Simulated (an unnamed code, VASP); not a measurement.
## Cross-check of P (blue phosphorene bilayer, AB) between VASP and the unnamed code

Wanted: the spread between two codes on one cell, functional and k mesh. Of the first pair: The structure shown is the start of the unnamed-code relaxation below; VASP solves that cell, so the two are compared at the walk's first step.

Calculated with the unnamed code; plane waves, with VASP 6.6.1 beside it; PBE with D3(BJ).

## (1) The structure

The cell holds 4 atoms: 4 P. Cell: a = 3.280 Å, b = 3.280 Å, c = 42.380 Å, α = 90.0°, β = 90.0°, γ = 120.0°. Vacuum lies along c.

## (2) the unnamed code: relaxation, PBE with D3(BJ)

The unnamed code runs on its default PAW (the set named soft_2) files.

The two programs are compared at the cell with which this relaxation starts, whose forces are those of its first step.

Contents of input.yaml:

```yaml
crystal:
  lattice:
    - [3.28, 0.0, 0.0]
    - [-1.64, 2.8405633244, 0.0]
    - [0.0, 0.0, 42.3799999985]
  atoms:
    - { symbol: P, position: [0.6666666667, 0.3333333333, 0.4329872582] }
    - { symbol: P, position: [0.3333333333, 0.6666666667, 0.4622463426] }
    - { symbol: P, position: [0.0, 0.0, 0.5377536574] }
    - { symbol: P, position: [0.6666666667, 0.3333333333, 0.5670127418] }
  periodic: [true, true, false]
kpoints:
  mp_grid: { grid: [12, 12, 1] }
hamiltonian:
  xc: pbe
  dispersion: d3bj
scf:
  occupations: { method: fermi_dirac, width: 0.05 }
  convergence: { dr2_threshold: 1.0e-09 }
relax:
  f_tol: 0.004
  max_steps: 90
  cell: {}
output:
  write_potential: true
  write_density: true
  volumetric_format: npy
```

Command:

```sh
$ dft run input.yaml --threads 4 --pin off --max-ram 8192MiB --backend cpu --events-out ev --progress --plain --runs-dir out
```

Numbers of over 12 decimals in the logs are rounded to 6 here.

Log:

```text
Warning: relax.cell: scf.convergence.dr2_threshold = 1e-9 eV is looser than the 1.62692628179e-10 eV advised for a relaxation that steers and ends on the stress (1e-10 eV for each atom of the cell: 4, times the square of relax.cell.stress_2d_tol = 0.05 N/m over 15.7 Å (the atoms' height at the walk's start and 5 Å past either face), 3.189e-2 GPa, over a crystal's default 0.05). What an SCF threshold leaves in a stress goes as its square root, and in the free energy as the threshold itself, and one threshold admits the most on a small cell: [figures from the program's tests cut] Set scf.convergence.dr2_threshold to 1.62692628179e-10 eV or tighter. [rest of the remark cut]
Engine: dft, aarch64-unknown-linux-gnu
Pseudopotentials: kind: paw
Pseudopotential: P, paw, valence charge 5, recommended cutoff 420 eV (normal), P.paw
Functional definition: PBE
  parameter kappa = 0.804
  parameter beta = 0.066725
  exchange = pbe_x(kappa = kappa, mu = beta*pi^2/3)
  correlation = pbe_c(beta = beta)
Crystal: 4 atoms, lattice volume = 394.856 Å³
Basis set: ecut = 420 eV, 7881 PW (Γ), exchange–correlation on 48×48×576 points (8 copies of the dense FFT grid, shifted against one another)
Bands: 14, of which v1, the nominal top of the filled ones, is band 10 counted from 1 (9 counted from 0)
Symmetry: 12 space group operations
Space group: P-3m1 (ITA 164), of the structure as read, at distance tolerance 7.3e-5 Å
k-points: 19 of 144
Non-local potential: P, projectors of the file, l = 0: 2, l = 1: 2, l = 2: 2
PAW form: soft (Blöchl's): semilocal exchange-correlation on the pseudo side does not see the compensation charge
PAW one-centre angular grid: P, 110 points (default); XC on 64 Gauss nodes
Initial density: superposition of atomic densities (neutral atoms: chi_scale 0, normalization atom), corrected by the library's trained network
Initial wavefunctions: pseudopotential atomic-orbital guess
Functional: x = pbe(κ = 0.804, μ = 0.219515), c = pbe(β = 0.066725)
SCF iter   1: F=—  HF=-3023.640759 eV  |F-HF|=—  |Δ(HF+E_count)|=         —  Δρ=1.07e-3  dr2=2.55e-2  ethr=1.77e-3  ⟨swp⟩=13.3  Hψ=2876  notcnv=0
preconditioner: auto → Resta (q_TF=auto, 1.660 Å⁻¹)  ε∞=1.9  [insulator: Δε(μ)=1.039 eV  Ē_g=8.759 eV  σ=0.050 eV  W_gap=1.00  n_scr=22 (ndim 8)  ℏωp=8.4 eV  f_vac=0.760  D(μ)=0.00/eV (n_scr^D=0)  ε∞_Penn≈1.9  vacuum switching on, ρ_ref=5.6e-3 e/Å³]
SCF iter   2: F=—  HF=-3023.641025 eV  |F-HF|=—  |Δ(HF+E_count)|=   2.66e-4  Δρ=1.15e-3  dr2=2.47e-2  ethr=1.28e-4  ⟨swp⟩=3.6  Hψ=756  notcnv=0
SCF iter   3: F=—  HF=-3023.637999 eV  |F-HF|=—  |Δ(HF+E_count)|=   3.03e-3  Δρ=4.65e-4  dr2=1.59e-3  ethr=1.24e-4  ⟨swp⟩=2.1  Hψ=417  notcnv=0
SCF iter   4: F=—  HF=-3023.638123 eV  |F-HF|=—  |Δ(HF+E_count)|=   1.24e-4  Δρ=1.08e-4  dr2=4.35e-5  ethr=7.94e-6  ⟨swp⟩=3.4  Hψ=555  notcnv=0
SCF iter   5: F=—  HF=-3023.638148 eV  |F-HF|=—  |Δ(HF+E_count)|=   2.47e-5  Δρ=2.60e-5  dr2=3.01e-6  ethr=2.18e-7  ⟨swp⟩=3.1  Hψ=583  notcnv=0
SCF iter   6: F=—  HF=-3023.638152 eV  |F-HF|=—  |Δ(HF+E_count)|=   3.84e-6  Δρ=4.92e-6  dr2=1.17e-7  ethr=1.51e-8  ⟨swp⟩=2.9  Hψ=573  notcnv=0
SCF iter   7: F=—  HF=-3023.638160 eV  |F-HF|=—  |Δ(HF+E_count)|=   8.49e-6  Δρ=1.05e-6  dr2=5.44e-9  ethr=5.86e-10  ⟨swp⟩=2.9  Hψ=533  notcnv=0
SCF iter   8: F=-3023.638160 eV  HF=-3023.638160 eV  |F-HF|=1.11e-10  |Δ(HF+E_count)|=   7.35e-9  Δρ=1.09e-7  dr2=4.08e-11  ethr=5.00e-12  ⟨swp⟩=12.5  Hψ=2395  notcnv=0
SCF 1 converged in 8 iterations: F = -3023.638160 eV  dr2 = 4.08e-11
  greatest PAW one-centre occupation: 0.819 electrons in one spin orbital (limit 2), on the P atom at site 2 (counted from 0), in its partial waves of l = 0
relax step   1: F+E_penalty+E_count = -3023.63816030 eV  Δ(F+E_penalty+E_count) = +0.000e0 eV  max|allowed force component| = 6.090e-2 eV/Å  Δτ_max = 0.0000 Å  P = -1.068 N/m  Ω = 394.856 Å³  fix = [c, alpha, beta]  reactions: c -0.000 N/m  (8 SCF iters, accepted)
[...]
relax step   3: F+E_penalty+E_count = -3023.64271793 eV  Δ(F+E_penalty+E_count) = -9.496e-5 eV  max|allowed force component| = 1.222e-1 eV/Å  Δτ_max = 0.0234 Å  P = +0.385 N/m  Ω = 388.334 Å³  energy of the carried Pulay correction = +1.696e-4 eV  fix = [c, alpha, beta]  reactions: c +0.000 N/m  (7 SCF iters, accepted)
[...]
relax step   4: F+E_penalty+E_count = -3023.64374127 eV  Δ(F+E_penalty+E_count) = -1.023e-3 eV  max|allowed force component| = 1.010e-2 eV/Å  Δτ_max = 0.0036 Å  P = +0.029 N/m  Ω = 389.176 Å³  energy of the carried Pulay correction = +1.476e-4 eV  fix = [c, alpha, beta]  reactions: c +0.000 N/m  (7 SCF iters, accepted)
[...]
relax step   5: F+E_penalty+E_count = -3023.64374129 eV  Δ(F+E_penalty+E_count) = -1.559e-8 eV  max|allowed force component| = 3.844e-3 eV/Å  Δτ_max = 0.0078 Å  P = -0.035 N/m  Ω = 389.447 Å³  energy of the carried Pulay correction = +1.405e-4 eV  fix = [c, alpha, beta]  reactions: c -0.000 N/m  (7 SCF iters, accepted)
[...]
relax step   6: F+E_penalty+E_count = -3023.64361859 eV  Δ(F+E_penalty+E_count) = +1.227e-4 eV  max|allowed force component| = 3.880e-3 eV/Å  Δτ_max = 0.0000 Å  P = -0.039 N/m  Ω = 389.447 Å³  fix = [c, alpha, beta]  reactions: c -0.000 N/m  stress off target by 3.87e-2 N/m on what of the cell is left free  SCF on the basis re-selected at this cell (its energy is not comparable with the rows above)  (3 SCF iters)
basis re-selected at this cell: Δ(F+E_penalty+E_count) = +1.227e-4 eV, ΔP = -0.004 N/m vs the last step (what re-selecting the basis moved, of the pressure what is left beyond the Pulay correction that the steps carried, after the strain that the cell walked since its last selection, with what the two solves' SCF thresholds leave and, on support functions, any second-order correction that the steps lacked; it is no m [...]
SCF converged after 3 iterations
Free energy (F): -3023.643619 eV
Harris-Foulkes:  -3023.643619 eV  (|F-HF|=1.50e-9)
Internal energy: -3023.643617 eV  (E = F + TS)
E sigma→0 (E₀):  -3023.643618 eV
Entropy (-TS):   -0.000001 eV (-0.000 meV/atom)
Fermi energy:    -5.007797 eV
--- Per-component energies (eV) ---
  E_band       = -228.474071
  E_kinetic    = 278.818708
  E_local      = -31001.903626  (includes V_loc(G=0)·N_el)
  E_nonlocal   = 136.133532
  E_hartree    = 15314.743517
  E_xc         = -244.339780
  E_vxc        = -240.830489  (∫ρ·V_xc dr)
  E_paw        = -2277.387903  (= ΣΔE_a)
  E_vpaw       = -30.179915  (= ΣTr[D̂ρ^β])
  E_aug_tail   = 0.000013  (compensation charges beyond the density's cutoff)
  E_ewald      = 14771.351952
  E_disp       = -1.060030  (pairwise vdW)
  E_smearing   = -0.000001  (= −TS)
  E_closure    = -0.000000  (closes the sum)
  Σ components = -3023.643619   (vs F -3023.643619, Δ=0.00e0)
--- Forces (eV/Å), atoms counted from 1 ---
  atom   1  P      0.00000000    -0.00000000    -0.00229272
  atom   2  P      0.00000000     0.00000000     0.00387994
  atom   3  P     -0.00000000    -0.00000000    -0.00387994
  atom   4  P      0.00000000     0.00000000     0.00229272
  max |Σ_I F_I| component: 7.40e-17 eV/Å
--- 2D stress c σ (N/m, compression-positive) ---
       -0.038730      -0.000000      -0.000000
       -0.000000      -0.038730      -0.000000
       -0.000000      -0.000000      -0.000000
  P = ½ c Tr σ = -0.0387 N/m
--- Band table (eV; the first three rows and the last of 19) ---
  k-point 0: bands = [... 6 lower, -6.2534, -6.2497, -6.2497, -5.7805, -2.2656, -2.2656, -2.2590, -2.1759]
  k-point 1: bands = [... 6 lower, -7.1046, -6.5185, -6.4956, -5.7285, -2.5707, -2.4774, -1.9444, -1.8429]
  k-point 2: bands = [... 6 lower, -7.0738, -7.0389, -6.9993, -5.6485, -3.2251, -3.1729, -1.3162, -1.1775]
  k-point 18: bands = [... 6 lower, -8.0334, -8.0040, -8.0040, -7.8418, -4.0566, -4.0566, -1.3446, -0.6602]
  the weakly bound empty levels are not read free of the cell's end (no_gap_told)
--- Relaxed structure (5 steps of the walk, 5 accepted, 1 SCFs on fresh bases) ---
  F+E_penalty+E_count = -3023.64361859 eV   max|allowed force component| = 3.880e-3 eV/Å   (the final SCF, on the basis selected at the relaxed cell)
  cell:  # Å, volume = 389.4473 Å³
    - [3.257456, 0.0, 0]
    - [-1.628728, 2.821040, 0]
    - [0, 0, 42.3799999985]
  atoms:
    - { symbol: P, position: [0.666667, 0.333333, 0.431277] }
    - { symbol: P, position: [0.333333, 0.666667, 0.460602] }
    - { symbol: P, position: [5.03718655806596e-18, 1.3877787809430038e-17, 0.539398] }
    - { symbol: P, position: [0.666667, 0.333333, 0.568723] }
```

Run time: 12 s. Hardware: 4 threads of Arm Neoverse V1, shared host; peak memory 0.66 GiB.

## (3) VASP: single point, PBE with D3(BJ), start cell, pair 1

The same cell, functional, mesh and smearing now go to VASP, with its own data sets.

Lines of VASP's logs that name or quote its potential files are left out.

Contents of INCAR:

```
SYSTEM = P
PREC = Accurate
ENCUT = 400
EDIFF = 1E-06
NELM = 120
ISMEAR = -1
SIGMA = 0.05
LREAL = .FALSE.
ALGO = Normal
GGA = PE
IVDW = 12
NBANDS = 16
LORBIT = 11
LWAVE = .FALSE.
LCHARG = .FALSE.
ISIF = 2
LDIPOL = .TRUE.
IDIPOL = 3
DIPOL = 0.5 0.5 0.5
LVHAR = .TRUE.
LASPH = .TRUE.
GGA_COMPAT = .FALSE.
EFERMI = MIDGAP
NELMDL = -8
```

Contents of POSCAR:

```
P
1.0
    3.2800000000      0.0000000000      0.0000000000
   -1.6400000000      2.8405630000      0.0000000000
    0.0000000000      0.0000000000     42.3800000000
P
4
Direct
    0.6666666080      0.3333332160      0.4329872581
    0.3333332747      0.6666665493      0.4622463426
    0.9999999413      0.9999998827      0.5377536574
    0.6666666080      0.3333332160      0.5670127419
```

Contents of KPOINTS:

```
Automatic mesh
0
Gamma
12 12 1
0 0 0
```

PAW data sets: P (PBE family, release 64).

Command:

```sh
$ mpirun -np 1 vasp_std
```

Log:

```text
[banner, memory and clock lines left out]
running    1 mpi-ranks, on    1 nodes
 distrk:  each k-point on    1 cores,    1 groups
 distr:  one band on    1 cores,    1 groups

 POSCAR found type information on POSCAR P
 POSCAR found :  1 types and       4 ions
 LDA part: xc-table for (Slater+PW92), standard interpolation
 POSCAR, INCAR and KPOINTS ok, starting setup
 FFT: planning ... GRIDC
 FFT: planning ... GRID_SOFT
 FFT: planning ... GRID
 WAVECAR not read
 entering main loop
       N       E                     dE             d eps       ncg     rms          rms(c)
DAV:   1     0.133417019510E+03    0.13342E+03   -0.52759E+03   616   0.682E+02
DAV:   2    -0.656447330865E+01   -0.13998E+03   -0.12791E+03   992   0.140E+02
DAV:   3    -0.212794388131E+02   -0.14715E+02   -0.14659E+02   848   0.591E+01
DAV:   4    -0.215602548174E+02   -0.28082E+00   -0.28021E+00   880   0.104E+01
DAV:   5    -0.215689049414E+02   -0.86501E-02   -0.86453E-02   920   0.168E+00
DAV:   6    -0.215691957978E+02   -0.29086E-03   -0.29085E-03   968   0.283E-01
DAV:   7    -0.215692012368E+02   -0.54389E-05   -0.54386E-05   904   0.343E-02
DAV:   8    -0.215692014838E+02   -0.24698E-06   -0.24702E-06   752   0.589E-03    0.986E+00
DAV:   9    -0.214415745471E+02    0.12763E+00   -0.75071E-02   768   0.145E+00    0.584E+00
DAV:  10    -0.213889076530E+02    0.52667E-01   -0.14483E-01   824   0.205E+00    0.290E-01
DAV:  11    -0.213896392782E+02   -0.73163E-03   -0.13002E-02   736   0.684E-01    0.144E-01
DAV:  12    -0.213897223170E+02   -0.83039E-04   -0.49367E-04  1016   0.131E-01    0.105E-01
DAV:  13    -0.213897869016E+02   -0.64585E-04   -0.23832E-04   728   0.834E-02    0.715E-02
DAV:  14    -0.213898057748E+02   -0.18873E-04   -0.40399E-05   824   0.405E-02    0.148E-02
DAV:  15    -0.213898229414E+02   -0.17167E-04   -0.17535E-06   672   0.737E-03    0.716E-03
DAV:  16    -0.213898626468E+02   -0.39705E-04   -0.14296E-05   688   0.164E-02    0.734E-03
DAV:  17    -0.213898736024E+02   -0.10956E-04   -0.72551E-07   672   0.395E-03    0.252E-03
DAV:  18    -0.213899036688E+02   -0.30066E-04   -0.38733E-06   584   0.578E-03    0.587E-03
DAV:  19    -0.213899085664E+02   -0.48976E-05   -0.32461E-07   632   0.204E-03    0.180E-03
DAV:  20    -0.213899118854E+02   -0.33190E-05   -0.52349E-08   504   0.911E-04    0.876E-04
DAV:  21    -0.213899189760E+02   -0.70906E-05   -0.17939E-07   576   0.120E-03    0.616E-04
DAV:  22    -0.213899217933E+02   -0.28173E-05   -0.34792E-08   520   0.647E-04    0.397E-04
DAV:  23    -0.213899232837E+02   -0.14904E-05   -0.35963E-08   544   0.435E-04    0.164E-04
DAV:  24    -0.213899239329E+02   -0.64922E-06   -0.48837E-09   440   0.237E-04
   1 F= -.22456383E+02 E0= -.22456381E+02  d E =-.501763E-05
```

(Part 1 of 2 ends here.)

[Lines on the potential files, build, host, timing and source positions are cut from VASP's logs without a mark.]

[Logs are printed without paths, hosts, clocks, repeated set-up lines and the standing remarks that a program may print on its own settings, such as how far it seeks lower states.]

[Hosts, paths, dates, database ids (printed as entryN), source tags and the programs' standing remarks are cut or masked in the printed files.]

[VASP runs that did not converge can be left out without a line of their own.]
